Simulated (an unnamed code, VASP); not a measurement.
# Cu36F (F/Cu(100)): VASP beside the unnamed code, part 2 of 2

Wanted: the spread between two codes on one cell, functional and k mesh. Of the first pair: The structure shown is the start of the unnamed-code relaxation below; VASP solves that cell, so the two are compared at the walk's first step.

VASP 6.6.1 and the unnamed code.

So far. Step 4 (Differences): The forces differ by 14 meV/Å r.m.s., which is 2.6 % of the r.m.s. force of 0.540 eV/Å (both taken over all components). Where the cell holds vacuum, a pressure given here is an average over it and none of the material. Step 5 (unnamed code: relaxation, PBE): This is the run of step 2 again, met here at its other cell.

**6. VASP: single point, PBE, relaxed atoms in a fixed cell, pair 2**

Level of this step: PBE, no spin polarisation; plane waves and PAW (Cu, F) (VASP).

The same cell, functional, mesh and smearing now go to VASP, with its own data sets.

Contents of INCAR:

```
SYSTEM = Cu36F
PREC = Accurate
ENCUT = 520
EDIFF = 1E-06
NELM = 120
ISMEAR = -1
SIGMA = 0.1
LREAL = Auto
ALGO = Normal
GGA = PE
NBANDS = 236
LASPH = .TRUE.
LORBIT = 11
LWAVE = .FALSE.
LCHARG = .FALSE.
ISIF = 2
LDIPOL = .TRUE.
IDIPOL = 3
DIPOL = 0.5 0.5 0.49
LVHAR = .TRUE.
GGA_COMPAT = .FALSE.
NELMDL = -8
KPAR = 4
```

Contents of POSCAR:

```
Cu36F
1.0
    7.6579664403      0.0000000000      0.0000000000
    0.0000000000      7.6579664403      0.0000000000
    0.0000000000      0.0000000000     24.1470894331
Cu F
36 1
Direct
    0.1666666667      0.1666666667      0.3727157273
    0.0000000000      0.0000000000      0.4474659371
    0.1666666667      0.1666666667      0.5220527686
    0.9959870872      0.9959870872      0.5984821800
    0.1666666667      0.5000000000      0.3727157273
    0.0000000000      0.3333333333      0.4474659371
    0.1666666667      0.4982289124      0.5237107651
    0.9959870872      0.3373462462      0.5984821800
    0.1666666667      0.8333333333      0.3727157273
    0.0000000000      0.6666666667      0.4474659371
    0.1666666667      0.8351044210      0.5237107651
    0.0004463642      0.6666666667      0.5966211505
    0.5000000000      0.1666666667      0.3727157273
    0.3333333333      0.0000000000      0.4474659371
    0.4982289124      0.1666666667      0.5237107651
    0.3373462462      0.9959870872      0.5984821800
    0.5000000000      0.5000000000      0.3727157273
    0.3333333333      0.3333333333      0.4474659371
    0.4990429326      0.4990429326      0.5238480505
    0.3373462462      0.3373462462      0.5984821800
    0.5000000000      0.8333333333      0.3727157273
    0.3333333333      0.6666666667      0.4474659371
    0.4990429326      0.8342904008      0.5238480505
    0.3328869691      0.6666666667      0.5966211505
    0.8333333333      0.1666666667      0.3727157273
    0.6666666667      0.0000000000      0.4474659371
    0.8351044210      0.1666666667      0.5237107651
    0.6666666667      0.0004463642      0.5966211505
    0.8333333333      0.5000000000      0.3727157273
    0.6666666667      0.3333333333      0.4474659371
    0.8342904008      0.4990429326      0.5238480505
    0.6666666667      0.3328869691      0.5966211505
    0.8333333333      0.8333333333      0.3727157273
    0.6666666667      0.6666666667      0.4474659371
    0.8342904008      0.8342904008      0.5238480505
    0.6666666667      0.6666666667      0.5971807115
    0.1666666667      0.1666666667      0.6503733780
```

Contents of KPOINTS:

```
Automatic mesh
0
Gamma
4 4 1
0 0 0
```

Potentials, in the order of the species: Cu and F (PBE family, release 64).

Command:

```bash
> mpirun -np 4 vasp_std
```

What it wrote:

```text
[... set-up lines as in an earlier step ...]
 entering main loop
       N       E                     dE             d eps       ncg     rms          rms(c)
DAV:   1     0.382948307251E+04    0.38295E+04   -0.16828E+05  2832   0.199E+03
DAV:   2     0.404465400856E+03   -0.34250E+04   -0.33220E+04  2840   0.453E+02
DAV:   3    -0.916467761335E+02   -0.49611E+03   -0.46414E+03  2968   0.221E+02
DAV:   4    -0.152634899410E+03   -0.60988E+02   -0.56439E+02  4464   0.775E+01
[...]
DAV:  35    -0.128431462343E+03   -0.27005E-05   -0.14123E-07  1712   0.243E-03    0.554E-04
DAV:  36    -0.128431464071E+03   -0.17283E-05   -0.95128E-08  1716   0.219E-03    0.394E-04
DAV:  37    -0.128431464622E+03   -0.55146E-06   -0.34919E-08  1688   0.113E-03
   1 F= -.12843146E+03 E0= -.12822815E+03  d E =-.406638E+00
```

OUTCAR, selected parts (step 6):

```text
  Total       -7.2692069     -7.2692069     -0.9685607      0.0000000      0.0000000      0.0000000
  in kB       -8.2244319     -8.2244319     -1.0958364      0.0000000      0.0000000      0.0000000
  external PRESSURE =      -5.8482334 kB  Pullay stress =       0.0000000 kB

 POSITION                                       TOTAL-FORCE (eV/Angst)
 -----------------------------------------------------------------------------------
      1.27633      1.27633      9.00000        -0.000000     -0.000000      0.077144
      0.00000      0.00000     10.80500        -0.028662     -0.028662     -0.149609
      1.27633      1.27633     12.60605        -0.000000     -0.000000      0.015640
      7.62724      7.62724     14.45160         0.001991      0.001991      0.022240
      1.27633      3.82898      9.00000        -0.000000     -0.000465      0.085746
      0.00000      2.55266     10.80500        -0.028662      0.028662     -0.149609
      1.27633      3.81542     12.64609        -0.000000     -0.003741      0.001216
      7.62724      2.58339     14.45160         0.001991     -0.001991      0.022240
      1.27633      6.38164      9.00000        -0.000000      0.000465      0.085746
      0.00000      5.10531     10.80500         0.021299     -0.000000     -0.101711
      1.27633      6.39520     12.64609        -0.000000      0.003741      0.001216
      0.00342      5.10531     14.40666         0.001649     -0.000000      0.025759
      3.82898      1.27633      9.00000        -0.000465     -0.000000      0.085746
      2.55266      0.00000     10.80500         0.028662     -0.028662     -0.149609
[...]
-----------------------------------------------------------------------------------
    total drift:                                0.000001      0.000001     -0.014396

  FREE ENERGIE OF THE ION-ELECTRON SYSTEM (eV)
  ---------------------------------------------------
  free  energy   TOTEN  =      -128.4314646225 eV

  energy  without entropy=     -128.0248270750  energy(sigma->0) =     -128.22814585

[... 2 parts as in an earlier step ...]

[... 1 further part left out ...]
[key lines of the parts left out:]
E-fermi :  -0.9081
```

**7. Comparison**

What differs besides the data sets and the points named for the pairs above, as far as they apply: the data sets hold 691 valence electrons in the unnamed code (on its default PAW (the set named soft_2) files) and 403 in VASP. Total energies have different zeros and are not compared.

The two programs side by side:

| quantity | unnamed code | VASP | difference |
| --- | --- | --- | --- |
| work function, lower of the two faces (eV) | 4.55 | 4.53 | +0.03 |
| work function, higher of the two faces (eV) | 4.85 | 4.83 | +0.02 |

Forces on 10 of the 37 atoms, those with the largest forces and the largest differences (eV/Å; atoms numbered as in POSCAR):

| atom | unnamed code x, y, z | VASP x, y, z |
| --- | --- | --- |
| Cu2 | -0.029, -0.029, -0.151 | -0.029, -0.029, -0.150 |
| Cu6 | -0.029, 0.029, -0.151 | -0.029, 0.029, -0.150 |
| Cu12 | 0.002, 0.000, -0.001 | 0.002, 0.000, 0.026 |
| Cu14 | 0.029, -0.029, -0.151 | 0.029, -0.029, -0.150 |
| Cu17 | -0.007, -0.007, 0.114 | -0.008, -0.008, 0.088 |
| Cu18 | 0.029, 0.029, -0.151 | 0.029, 0.029, -0.150 |
| Cu28 | 0.000, 0.002, -0.001 | 0.000, 0.002, 0.026 |
| Cu29 | 0.007, -0.007, 0.114 | 0.008, -0.008, 0.088 |
| Cu32 | 0.000, -0.002, -0.001 | 0.000, -0.002, 0.026 |
| Cu33 | 0.007, 0.007, 0.114 | 0.008, 0.008, 0.088 |

The forces differ by 10 meV/Å r.m.s., which is 23.7 % of the r.m.s. force of 0.044 eV/Å (both taken over all components). Where the cell holds vacuum, a pressure given here is an average over it and none of the material.

**8. Outcome**

```
r.m.s. force difference (single point, PBE, start cell, pair 1)                    : 2.6 % of the r.m.s. force
r.m.s. force difference (single point, PBE, relaxed atoms in a fixed cell, pair 2) : 10 meV/Å
```

The r.m.s. force difference is 2.6 % of the r.m.s. force (single point, PBE, start cell, pair 1), within the 3 % picked in this series as the mark of a large difference. The data sets hold unlike numbers of valence electrons (691 in the unnamed code and 403 in VASP), so part of the differences may come from the potentials. Such differences can come from data sets, numerical settings and the points named under the comparisons, not from the functional's error against experiment.

[Lines on the potential files, build, host, timing and source positions are cut from VASP's logs without a mark.]

[Logs are printed without paths, hosts, clocks, repeated set-up lines and the standing remarks that a program may print on its own settings, such as how far it seeks lower states.]

[Hosts, paths, dates, database ids (printed as entryN), source tags and the programs' standing remarks are cut or masked in the printed files.]

[VASP runs that did not converge can be left out without a line of their own.]
